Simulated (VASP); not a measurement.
Wanted: the native input for a VASP 6.6.1 run.

- Task: single point
- Functional: r2SCAN
- Potentials or basis: VASP PAW PBE potentials, release 64 (Tl_d, Ca_sv, I)
- Cutoff: 520 eV
- k mesh: 4 × 4 × 4
- Occupations: gaussian, width 0.01 eV
- Spin: no spin polarisation
- Dipole correction: no
- Further INCAR settings: ALGO = Normal; EDIFF = 1e-07; NBANDS = 30

CaTlI3:

```xyz
5
Lattice="6.0946 0.0000 0.0000 0.0000 6.0946 0.0000 0.0000 0.0000 6.0946" Properties=species:S:1:pos:R:3 pbc="T T T"
Tl    0.0000    0.0000    0.0000
Ca    3.0473    3.0473    3.0473
I     3.0473    3.0473    0.0000
I     3.0473    0.0000    3.0473
I     0.0000    3.0473    3.0473
```

The input as run:

POSCAR

```
CaTlI3
1.0
    6.0945869633      0.0000000000      0.0000000000
    0.0000000000      6.0945869633      0.0000000000
    0.0000000000      0.0000000000      6.0945869633
Tl Ca I
1 1 3
Direct
    0.0000000000      0.0000000000      0.0000000000
    0.5000000000      0.5000000000      0.5000000000
    0.5000000000      0.5000000000      0.0000000000
    0.5000000000      0.0000000000      0.5000000000
    0.0000000000      0.5000000000      0.5000000000
```

INCAR.step1

```
SYSTEM = CaTlI3
ALGO = Normal
EDIFF = 1E-4
ENCUT = 520
GGA = PE
ISMEAR = 0
LASPH = .TRUE.
LCHARG = .FALSE.
LREAL = .FALSE.
LWAVE = .TRUE.
NBANDS = 30
NELM = 100
PREC = Accurate
SIGMA = 0.01
```

INCAR.step2

```
SYSTEM = CaTlI3
ALGO = Normal
EDIFF = 1E-7
ENCUT = 520
ISIF = 2
ISMEAR = 0
ISTART = 1
LASPH = .TRUE.
LCHARG = .FALSE.
LMIXTAU = .TRUE.
LREAL = .FALSE.
LWAVE = .FALSE.
METAGGA = R2SCAN
NBANDS = 30
NELM = 100
PREC = Accurate
SIGMA = 0.01
```

KPOINTS

```
k-points
0
G
  4 4 4
  0 0 0
```

Potentials or basis: VASP PAW PBE potentials, release 64 (Tl_d, Ca_sv, I).

The run is started by

```console
$ cat potpaw_PBE.64/Tl_d/POTCAR potpaw_PBE.64/Ca_sv/POTCAR potpaw_PBE.64/I/POTCAR > POTCAR
$ cp INCAR.step1 INCAR
$ mpirun -np 1 vasp_std > vasp.out
$ cp INCAR.step2 INCAR
$ mpirun -np 1 vasp_std > vasp.out
```

Results of the run:

```json
{"Pressure": "0.1 GPa", "Band gap on the k mesh": "2.93 eV, indirect (least direct gap 3.26 eV)"}
```

Caveat: the PAW data sets were made with another functional, which shifts forces and pressure a little; spin-orbit coupling is left out, which moves the levels of the heavy elements.

Run time: 3.2 min on 1 thread of Intel(R) Xeon(R) 6975P-C (Granite Rapids) (shared host), peak memory 0.4 GiB.
